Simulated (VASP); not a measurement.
```
CELL_PARAMETERS angstrom
      1.35960    -2.35489     0.00000
      1.35960     2.35489     0.00000
      0.00000     0.00000     4.28559
ATOMIC_POSITIONS crystal
  Ru 0.33333 0.66667 0.25000
  Ru 0.66667 0.33333 0.75000
```

Level of theory: PBE GGA, VASP's PBE PAW potentials (set 64) (plane waves; VASP). Numerical set-up: 480 eV cut-off, 18×18×10 Γ-centred mesh, first-order Methfessel-Paxton smearing of 0.10 eV, potentials Ru_pv.

Each row applies one change to this cell, which was relaxed at other settings and keeps the small stress of the first row; at a fixed cut-off the stress holds a Pulay part, so it need not integrate to ΔE exactly. Stress is in GPa, positive when the cell is compressed.

| change | ΔE (meV/atom) | σxx | σyy | σzz | largest shear component, with its sign (GPa) | largest force (eV/Å) |
|---|---|---|---|---|---|---|
| none | 0.0 | 0.55 | 0.55 | 1.68 | 0.00 | 0.000 |
| biaxial strain of +0.5 % in the xy plane | 1.0 | -3.04 | -3.04 | -0.17 | 0.00 | 0.000 |
| biaxial strain of -0.5 % in the xy plane | … | … | … | … | … | … |
| biaxial strain of +1.0 % in the xy plane | 5.0 | -6.43 | -6.43 | -1.91 | 0.00 | 0.000 |
| biaxial strain of -1.0 % in the xy plane | 7.6 | 8.47 | 8.47 | 5.59 | 0.00 | 0.000 |
| biaxial strain of +1.5 % in the xy plane | 11.9 | -9.64 | -9.64 | -3.55 | 0.00 | 0.000 |
| biaxial strain of -1.5 % in the xy plane | 16.6 | 12.87 | 12.87 | 7.58 | 0.00 | 0.000 |
| biaxial strain of +2.0 % in the xy plane | 21.5 | -12.64 | -12.64 | -5.08 | 0.00 | 0.000 |
| biaxial strain of -2.0 % in the xy plane | … | … | … | … | … | … |
| biaxial strain of +2.5 % in the xy plane | 33.7 | -15.46 | -15.46 | -6.53 | 0.00 | 0.000 |
| biaxial strain of -2.5 % in the xy plane | 46.4 | 22.57 | 22.57 | 11.74 | 0.00 | 0.000 |
| biaxial strain of +3.0 % in the xy plane | 48.4 | -18.10 | -18.10 | -7.91 | 0.00 | 0.000 |
| biaxial strain of -3.0 % in the xy plane | 67.5 | 27.84 | 27.84 | 14.02 | 0.00 | 0.000 |

Task: Some entries are withheld; supply them.

Result: 
- biaxial strain of -2.0 % in the xy plane, ΔE (meV/atom): 29.5
- biaxial strain of -2.0 % in the xy plane, σxx: 17.58
- biaxial strain of -2.0 % in the xy plane, σyy: 17.58
- biaxial strain of -2.0 % in the xy plane, σzz: 9.60
- biaxial strain of -2.0 % in the xy plane, largest shear component, with its sign (GPa): 0.00
- biaxial strain of -2.0 % in the xy plane, largest force (eV/Å): 0.000
- biaxial strain of -0.5 % in the xy plane, ΔE (meV/atom): 2.1
- biaxial strain of -0.5 % in the xy plane, σxx: 4.38
- biaxial strain of -0.5 % in the xy plane, σyy: 4.38
- biaxial strain of -0.5 % in the xy plane, σzz: 3.61
- biaxial strain of -0.5 % in the xy plane, largest shear component, with its sign (GPa): 0.00
- biaxial strain of -0.5 % in the xy plane, largest force (eV/Å): 0.000

Failed runs are left out, and for metals the shear rows, which the mesh's noise covers.

The compound is Ru in the hcp structure.
